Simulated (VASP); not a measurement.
Here is the system:

```
CELL_PARAMETERS angstrom
      1.79147    -3.10292     0.00000
      1.79147     3.10292     0.00000
      0.00000     0.00000     5.53475
ATOMIC_POSITIONS crystal
  Er 0.33333 0.66667 0.25000
  Er 0.63876 0.30542 0.75000
```

The numbers are results of PBE GGA, VASP's PBE PAW potentials (set 64) (plane waves; VASP 6.6.1), not measurements. Numerical set-up: 480 eV cut-off, 12×12×6 Γ-centred mesh, first-order Methfessel-Paxton smearing of 0.10 eV, potentials Er_3.

The 4f electrons are frozen in the core of the lanthanide potential, so 4f levels, which can set the real gap, and their magnetism are missing.

Task: Give the force on each atom (eV/Å).

Result: 
| atom | Fx | Fy | Fz |
|---|---|---|---|
| Er1 | -0.148 | -0.017 | 0.000 |
| Er2 | 0.148 | 0.017 | 0.000 |

Task: Give the stress tensor in GPa (positive for a compressed cell).

Result: 
```
0.09  0.33  0.00
0.33  0.03  0.00
0.00  0.00  0.29
```
The pressure is its mean diagonal, 0.14 GPa.

The compound is Er in the hcp structure. This cell was strained or had an atom moved on purpose.
